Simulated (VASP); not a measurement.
The input files of a VASP run:

File POSCAR:
```
Ni3Si
1
    3.5035675767     0.0000000000     0.0000000000
    0.0000000000     3.5035675767     0.0000000000
    0.0000000000     0.0000000000     3.5035675767
Si Ni
1 3
Direct
  0.0570846703   0.0000000000   0.0000000000
  0.0000000000   0.5000000000   0.5000000000
  0.5000000000   0.0000000000   0.5000000000
  0.5000000000   0.5000000000   0.0000000000
```

### INCAR
```
! general
SYSTEM =Ni3Si
PREC   =Accurate
ENCUT  =480   ! plane-wave cut-off (eV)
LREAL  =.FALSE.   ! projection in real space or not
LASPH  =.TRUE.

! electronic loop
EDIFF  =1E-7   ! SCF stop (eV)
NELM   =100
ALGO   =Normal   ! blocked Davidson
LMAXMIX=4   ! l cut-off of mixed one-centre charges

! smearing
ISMEAR =1
SIGMA  =0.1   ! width (eV)

! functional
GGA    =PE

! ions
ISIF   =2   ! forces and stress, cell fixed

! output
LWAVE  =.FALSE.
LCHARG =.FALSE.
```

KPOINTS:
```
Automatic
0
Gamma
  8 8 8
```

POTCAR, in this order: Si Ni (PBE.64 set). Program: vasp_std.

### Question
Write an equivalent input for Quantum ESPRESSO's pw.x.

### Answer
One equivalent input (not run):
```
&CONTROL
  calculation = 'scf'
  pseudo_dir = './pseudo'
  outdir = './out'
  tprnfor = .true.
  tstress = .true.
/
&SYSTEM
  ibrav = 0
  nat = 4
  ntyp = 2
  ecutwfc = 98
  occupations = 'smearing'
  smearing = 'methfessel-paxton'
  degauss = 0.00735
  input_dft = 'pbe'
/
&ELECTRONS
  conv_thr = 7.3e-09
  electron_maxstep = 100
/
ATOMIC_SPECIES
  Si 28.085 Si.upf
  Ni 58.693 Ni.upf
CELL_PARAMETERS angstrom
     3.5035676    0.0000000    0.0000000
     0.0000000    3.5035676    0.0000000
     0.0000000    0.0000000    3.5035676
ATOMIC_POSITIONS crystal
  Si   0.0570847  0.0000000  0.0000000
  Ni   0.0000000  0.5000000  0.5000000
  Ni   0.5000000  0.0000000  0.5000000
  Ni   0.5000000  0.5000000  0.0000000
K_POINTS automatic
  8 8 8 0 0 0
```
The two are equivalent in intent, not identical: the potentials are each code's own (VASP's PAW set, PseudoDojo norm-conserving files in pw.x), so ENCUT and ecutwfc are chosen apart and not converted; conv_thr bounds pw.x's estimated SCF error, while EDIFF bounds the energy change between steps.

The compound is Ni3Si in the L1_2 structure. This cell was strained or had an atom moved on purpose.
